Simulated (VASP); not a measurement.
# BPC52 (a cell with a defect) in VASP: single point with LDA

Aim: the single point of BPC52 (a cell with a defect) with LDA.

Everything below comes from runs of VASP 6.6.1. Logs are shortened: lines on timing, memory, paths and dates and some standing lists are left out, and cuts for length are marked.

### Step 1. The cell of the first run

The cell holds a defect, 54 atoms: a = 7.566 Å, b = 7.566 Å, c = 7.566 Å, α = 60.00°, β = 60.00°, γ = 60.00°.

### Step 2. Single point, LDA

The input, INCAR:

```
ALGO     = Normal         # electronic algorithm
EDIFF    = 1E-6           # SCF threshold, eV
ENCUT    = 520            # plane-wave cutoff, eV
GGA      = CA             # functional
ISIF     = 2              # what is computed and relaxed
ISMEAR   = 0              # smearing method
LASPH    = T              # aspherical terms in the spheres
LCHARG   = F              # write CHGCAR
LREAL    = Auto         
LUSENCCL = F            
LWAVE    = F              # write WAVECAR
NBANDS   = 141            # bands
NELM     = 100            # most SCF steps
PREC     = Accurate       # precision mode
SIGMA    = 0.01           # smearing width, eV
```

The input, KPOINTS:

```
k-points
0
Gamma
  2 2 2
```

The input, POSCAR:

```
BPC52
1.0
    0.0000000000      5.3501100000      5.3501100000
    5.3501100000      0.0000000000      5.3501100000
    5.3501100000      5.3501100000      0.0000000000
B C P
1 52 1
Direct
    0.6565831023      0.6565831023      0.6565831023
    0.6597934007      0.6597934007      0.0228044618
    0.6679820791      0.6679820791      0.3316931624
    0.6597934007      0.0228044618      0.6597934007
    0.6660850825      0.0005929555      0.0005929555
    0.6669242716      0.0004152146      0.3314592558
    0.6679820791      0.3316931624      0.6679820791
    0.6669242716      0.3314592558      0.0004152146
    0.6672481992      0.3332051979      0.3332051979
    0.0228044618      0.6597934007      0.6597934007
    0.0005929555      0.6660850825      0.0005929555
    0.0004152146      0.6669242716      0.3314592558
    0.0005929555      0.0005929555      0.6660850825
    0.0000413291      0.0000413291      0.0000413291
    0.0006428809      0.0006428809      0.3330544519
    0.0004152146      0.3314592558      0.6669242716
    0.0006428809      0.3330544519      0.0006428809
    0.0002486517      0.3334745876      0.3334745876
    0.3316931624      0.6679820791      0.6679820791
    0.3314592558      0.6669242716      0.0004152146
    0.3332051979      0.6672481992      0.3332051979
    0.3314592558      0.0004152146      0.6669242716
    0.3330544519      0.0006428809      0.0006428809
    0.3334745876      0.0002486517      0.3334745876
    0.3332051979      0.3332051979      0.6672481992
    0.3334745876      0.3334745876      0.0002486517
    0.3332612282      0.3332612282      0.3332612282
    0.7493700066      0.7493700066      0.0876817471
    0.7523017942      0.7523017942      0.4070179620
    0.7493700066      0.0876817471      0.7493700066
    0.7494860433      0.0839309835      0.0839309835
    0.7496598321      0.0874991173      0.4132039628
    0.7523017942      0.4070179620      0.7523017942
    0.7496598321      0.4132039628      0.0874991173
    0.7506170070      0.4168073581      0.4168073581
    0.0876817471      0.7493700066      0.7493700066
    0.0839309835      0.7494860433      0.0839309835
    0.0874991173      0.7496598321      0.4132039628
    0.0839309835      0.0839309835      0.7494860433
    0.0834314222      0.0834314222      0.0834314222
    0.0837778485      0.0837778485      0.4164498078
    0.0874991173      0.4132039628      0.7496598321
    0.0837778485      0.4164498078      0.0837778485
    0.0834055009      0.4166732566      0.4166732566
    0.4070179620      0.7523017942      0.7523017942
    0.4132039628      0.7496598321      0.0874991173
    0.4168073581      0.7506170070      0.4168073581
    0.4132039628      0.0874991173      0.7496598321
    0.4164498078      0.0837778485      0.0837778485
    0.4166732566      0.0834055009      0.4166732566
    0.4168073581      0.4168073581      0.7506170070
    0.4166732566      0.4166732566      0.0834055009
    0.4165892174      0.4165892174      0.4165892174
    0.7488736165      0.7488736165      0.7488736165
```

Potentials or basis: VASP PAW LDA potentials, release 64 (B, C, P).

The run is started by

```
$ cat potpaw_LDA.64/B/POTCAR potpaw_LDA.64/C/POTCAR potpaw_LDA.64/P/POTCAR > POTCAR
$ mpirun -np 1 vasp_std > vasp.out
```

OUTCAR:

```text
EDIFF = 1E-6
   ENCUT = 520
   GGA = CA
   ISIF = 2
   ISMEAR = 0
   LASPH = T
   LREAL = Auto
   NELM = 100
   PREC = Accurate

 ion  position               nearest neighbor table
   1  0.657  0.657  0.657-  29 1.55  33 1.55  45 1.55  54 1.71
   2  0.660  0.660  0.023-  28 1.51  34 1.53  46 1.53  54 1.69
   3  0.668  0.668  0.332-  28 1.51  29 1.51  35 1.55  47 1.55
   4  0.660  0.023  0.660-  30 1.51  32 1.53  48 1.53  54 1.69
   5  0.666  0.001  0.001-  49 1.54  31 1.54  28 1.55  30 1.55
   6  0.667  0.000  0.331-  31 1.53  29 1.53  50 1.55  32 1.55
[... 46 lines left out ...]
  53  0.417  0.417  0.417-  27 1.54  21 1.55  25 1.55   9 1.55
  54  0.749  0.749  0.749-   2 1.69   4 1.69  10 1.69   1 1.71

  LATTYP: Found a face centered cubic cell.
 ALAT       =    10.7002200000

  Lattice vectors:

 A1 = (   0.0000000000,   5.3501100000,   5.3501100000)
 A2 = (   5.3501100000,   0.0000000000,   5.3501100000)
 A3 = (   5.3501100000,   5.3501100000,   0.0000000000)

Analysis of symmetry for initial positions (statically):
=====================================================================
 Subroutine PRICEL returns:
 Original cell was already a primitive cell.

 Routine SETGRP: Setting up the symmetry group for a
 face centered cubic supercell.

 Subroutine GETGRP returns: Found  6 space group operations
 (whereof  6 operations were pure point group operations)
 out of a pool of 48 trial point group operations.

The static configuration has the point symmetry C_3v.

Analysis of symmetry for dynamics (positions and initial velocities):
=====================================================================
 Subroutine PRICEL returns:
 Original cell was already a primitive cell.

 Routine SETGRP: Setting up the symmetry group for a
 face centered cubic supercell.

 Subroutine GETGRP returns: Found  6 space group operations
 (whereof  6 operations were pure point group operations)
 out of a pool of 48 trial point group operations.

The dynamic configuration has the point symmetry C_3v.

 Subroutine INISYM returns: Found  6 space group operations
 (whereof  6 operations are pure point group operations),
 and found     1 'primitive' translations

----------------------------------------------------------------------------------------

                                     Primitive cell

  volume of cell :     306.2796

[... 170 lines left out ...]
   NELM   =    100;   NELMIN=  2; NELMDL= -5     # of ELM steps
   EDIFF  = 0.1E-05   stopping-criterion for ELM
   LREAL  =      T    real-space projection
   EDIFFG = 0.1E-04   stopping-criterion for IOM
   NSW    =      0    number of steps for IOM
[... 5 lines left out ...]
   TEBEG  =    0.0;   TEEND  =   0.0 temperature during run
   PSTRESS=    0.0 pullay stress
   NELECT =     216.0000    total number of electrons
   NUPDOWN=      -1.0000    fix difference up-down
   EMIN   =  10.00;   EMAX   =-10.00  energy-range for DOS
   EFERMI =   0.00;   METHOD = LEGACY
   ISMEAR =     0;   SIGMA  =   0.01  broadening in eV -4-tet -1-fermi 0-gaus
   EFERMI_NEDOS =   21; number of points for ismear=-14 and -15
   IALGO  =     38    algorithm
   IMIX   =      4    mixing-type and parameters
     AMIX     =   0.40;   BMIX     =  1.00
     AMIX_MAG =   1.60;   BMIX_MAG =  1.00
  volume/ion in A,a.u.               =       5.67        38.28
  Fermi-wavevector in a.u.,A,eV,Ry     =   1.457203  2.753714 28.891161  2.123440
  Thomas-Fermi vector in A             =   2.574032
   LORBIT       =      0    0 simple, 1 ext, 2 COOP (PROOUT), +10 PAW based schemes
   GGA     = CA    functional components
   LHFCALC =     F    Hartree Fock is set to
   AEXX    =    0.0000 exact exchange contribution
   IVDW    =     0    specifies the selected vdW correction
   LEPSILON=     F    determine dielectric tensor
   LRPA    =     F    only Hartree local field effects (RPA)
 non-spin polarized calculation
 Gauss-broadening in eV      SIGMA  =   0.01
  energy-cutoff  :      520.00
  volume of cell :      306.28
 maximum number of plane-waves:      8291
   NGX = 29   NGY = 29   NGZ = 29

 number of electron     215.9999995 magnetization

 Free energy of the ion-electron system (eV)
  ---------------------------------------------------
  ext. energy  EPLUGINS =         0.00000000
  ---------------------------------------------------
  free energy    TOTEN  =      -536.16729377 eV

  energy without entropy =     -536.16729377  energy(sigma->0) =     -536.16729377

 E-fermi :  10.4636     XC(G=0): -13.5332

 val. band max:       10.3479229425   @ k =   0.0000   0.0000   0.0000
 cond. band min:      13.8077746569   @ k =   0.0000   0.0000   0.0000
 fundamental gap:      3.4598517144
 Fermi energy:        10.4636072814

 k-point     1 :       0.0000    0.0000    0.0000
  band No.  band energies     occupation
      1     -11.3935      2.00000
      2      -8.5609      2.00000
      3      -8.5609      2.00000
      4      -8.5019      2.00000
      5      -8.4180      2.00000
      6      -8.3355      2.00000
[... 481 lines left out ...]
    119      16.9803      0.00000
    120      17.0265      0.00000
 [bands above 120 left out]

------------------------ aborting loop because EDIFF is reached ----------------------------------------

  FORCE on cell =-STRESS in cart. coord.  units (eV):
  Direction    XX          YY          ZZ          XY          YZ          ZX
  --------------------------------------------------------------------------------------
  -------------------------------------------------------------------------------------
  Total        3.9333785      3.9333785      3.9333785     -0.0162434     -0.0162434     -0.0162434
  in kB       20.5758691     20.5758691     20.5758691     -0.0849705     -0.0849705     -0.0849705
  external PRESSURE =      20.5758691 kB  Pullay stress =       0.0000000 kB

 VOLUME and BASIS-vectors are now :
 -----------------------------------------------------------------------------
  energy-cutoff  :      520.00
  volume of cell :      306.28
      direct lattice vectors                 reciprocal lattice vectors
     0.000000000  5.350110000  5.350110000    -0.093456022  0.093456022  0.093456022
     5.350110000  0.000000000  5.350110000     0.093456022 -0.093456022  0.093456022
     5.350110000  5.350110000  0.000000000     0.093456022  0.093456022 -0.093456022

 POSITION                                       TOTAL-FORCE (eV/Angst)
 -----------------------------------------------------------------------------------
      7.02558      7.02558      7.02558         0.019694      0.019694      0.019694
      3.65197      3.65197      7.05993        -0.054668     -0.054668      0.053022
      5.34837      5.34837      7.14756        -0.000376     -0.000376     -0.023297
      3.65197      7.05993      3.65197        -0.054668      0.053022     -0.054668
      0.00634      3.56680      3.56680         0.003569     -0.000653     -0.000653
      1.77556      5.34146      3.57034         0.012476     -0.002926     -0.003493
[... 46 lines left out ...]
      4.45760      4.45760      4.45760        -0.005015     -0.005015     -0.005015
      8.01311      8.01311      8.01311         0.021435      0.021435      0.021435
 -----------------------------------------------------------------------------------
    total drift:                               -0.012520     -0.012520     -0.012520

  FREE ENERGIE OF THE ION-ELECTRON SYSTEM (eV)
  ---------------------------------------------------
  free  energy   TOTEN  =      -536.1672937671 eV

  energy  without entropy=     -536.1672937671  energy(sigma->0) =     -536.16729377
```

It took 60 s on 1 × NVIDIA H100 80GB with 1 thread of AMD EPYC 7R13 (Zen 3), shared host; peak memory 1.5 GiB.

What came out:

- Free energy: -536.1673 eV
- Pressure: 2.1 GPa
- Largest force: 0.094 eV/Å
- Band gap on the k mesh: 3.46 eV

Forces on the atoms (eV/Å):
```
B    0.020  0.020  0.020
C   -0.055 -0.055  0.053
C    0.000  0.000 -0.023
C   -0.055  0.053 -0.055
C    0.004 -0.001 -0.001
C    0.012 -0.003 -0.003
C    0.000 -0.023  0.000
C    0.012 -0.003 -0.003
C    0.011 -0.004 -0.004
C    0.053 -0.055 -0.055
C   -0.001  0.004 -0.001
C   -0.003  0.012 -0.003
C   -0.001 -0.001  0.004
C    0.001  0.001  0.001
C    0.002  0.002  0.001
C   -0.003 -0.003  0.012
C    0.002  0.001  0.002
C    0.003 -0.005 -0.005
C   -0.023  0.000  0.000
C   -0.003  0.012 -0.003
C   -0.004  0.011 -0.004
C   -0.003 -0.003  0.012
C    0.001  0.002  0.002
C   -0.005  0.003 -0.005
C   -0.004 -0.004  0.011
C   -0.005 -0.005  0.003
C    0.004  0.004  0.004
C   -0.002 -0.002  0.018
C    0.014  0.014  0.001
C   -0.002  0.018 -0.002
C   -0.004 -0.005 -0.005
C   -0.011  0.000 -0.001
C    0.014  0.001  0.014
C   -0.011 -0.001  0.000
C    0.003  0.003  0.003
C    0.018 -0.002 -0.002
C   -0.005 -0.004 -0.005
C    0.000 -0.011 -0.001
C   -0.005 -0.005 -0.004
C    0.010  0.010  0.010
C    0.000  0.000  0.006
C    0.000 -0.001 -0.011
C    0.000  0.006  0.000
C   -0.002 -0.004 -0.004
C    0.001  0.014  0.014
C   -0.001 -0.011  0.000
C    0.003  0.003  0.003
C   -0.001  0.000 -0.011
C    0.006  0.000  0.000
C   -0.004 -0.002 -0.004
C    0.003  0.003  0.003
C   -0.004 -0.004 -0.002
C   -0.005 -0.005 -0.005
P    0.021  0.021  0.021
```

Caveat: the k points lie up to 0.51 Å⁻¹ apart.
